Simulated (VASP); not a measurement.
These are LDA (Ceperley-Alder, Perdew-Zunger), VASP's LDA PAW potentials (set 64) (plane waves; VASP 6.6.1) values and carry that method's errors.

Input for VASP

POSCAR:
```
TePb
1
    0.0000000000     3.3304250000     3.3304250000
    3.3304250000     0.0000000000     3.3304250000
    3.3304250000     3.3304250000     0.0000000000
Te Pb
1 1
Direct
  0.0000000000   0.0000000000   0.0000000000
  0.5000000000   0.5000000000   0.5000000000
```

INCAR:
```
! general
SYSTEM  = TePb
PREC    = Accurate
ENCUT   = 150
LREAL   = .FALSE.
LASPH   = .TRUE.

! electronic loop
EDIFF   = 1E-03
NELM    = 100
ALGO    = Normal
LMAXMIX = 4

! smearing
ISMEAR  = 0
SIGMA   = 0.01

! ions
ISIF    = 2

! output
LWAVE   = .FALSE.
LCHARG  = .FALSE.
```

KPOINTS:
```
kpoints
0
gamma
 2 2 2
0.5 0.5 0.5
```

POTCAR, in this order: Te Pb_d (LDA.64 set). Program: vasp_std.

The resulting files:

### OSZICAR
```
       N       E                     dE             d eps       ncg     rms          rms(c)
DAV:   1     0.670207508955E+02    0.67021E+02   -0.55638E+03    64   0.484E+02
DAV:   2    -0.322602153387E+01   -0.70247E+02   -0.69697E+02    68   0.181E+02
DAV:   3    -0.463264336469E+01   -0.14066E+01   -0.14055E+01    56   0.272E+01
DAV:   4    -0.463862480948E+01   -0.59814E-02   -0.59814E-02    74   0.194E+00
DAV:   5    -0.463865636404E+01   -0.31555E-04   -0.31555E-04    34   0.128E-01    0.678E+00
DAV:   6    -0.412632825575E+01    0.51233E+00   -0.11921E+00    56   0.997E+00    0.356E+00
DAV:   7    -0.407437923371E+01    0.51949E-01   -0.30578E-01    62   0.498E+00    0.155E+00
DAV:   8    -0.407537893959E+01   -0.99971E-03   -0.11216E-02    56   0.678E-01    0.340E-01
DAV:   9    -0.407523105625E+01    0.14788E-03   -0.14482E-03    28   0.306E-01
   1 F= -.40752311E+01 E0= -.40752311E+01  d E =-.193681E-12
```

File OUTCAR:
```
------------------------ aborting loop because EDIFF is reached ----------------------------------------
  FORCE on cell =-STRESS in cart. coord.  units (eV):
  Direction    XX          YY          ZZ          XY          YZ          ZX
  --------------------------------------------------------------------------------------
  Total      -61.4218437    -61.4218437    -61.4218437     -0.0000000     -0.0000000      0.0000000
  in kB    -1332.0007250  -1332.0007250  -1332.0007250     -0.0000000     -0.0000000      0.0000000
  external PRESSURE =   -1332.0007250 kB  Pullay stress =       0.0000000 kB
  volume of cell :       73.88
      direct lattice vectors                 reciprocal lattice vectors
     0.000000000  3.330425000  3.330425000    -0.150130989  0.150130989  0.150130989
     3.330425000  0.000000000  3.330425000     0.150130989 -0.150130989  0.150130989
     3.330425000  3.330425000  0.000000000     0.150130989  0.150130989 -0.150130989
  FREE ENERGIE OF THE ION-ELECTRON SYSTEM (eV)
  ---------------------------------------------------
  free  energy   TOTEN  =        -4.0752310563 eV

  energy  without entropy=       -4.0752310563  energy(sigma->0) =       -4.07523106
```
(Selected blocks of OUTCAR.)

The cut-off of 150 eV is far too low for the Pb 5d states treated as valence here. The total energy is therefore far from converged, and the huge negative pressure is mostly Pulay error, not a property of the crystal. Such an error pulls relaxed volumes low.

The structure is the rock-salt one of a computed database's TePb entry, with its cell scaled; how it stands against other phases isn't given here. The cell was not relaxed at this level. The k-mesh is coarse (spacing up to 0.82 per Å, 2π included), so the numbers may not be converged in it. The run is one of a series of settings (EDIFF = 1E-03, ENCUT = 150, GGA removed, KPOINTS 2×2×2 Γ-centred mesh shifted by (0.5, 0.5, 0.5), POTCAR Te Pb_d (LDA.64 set) against the base run), some of them coarse on purpose.
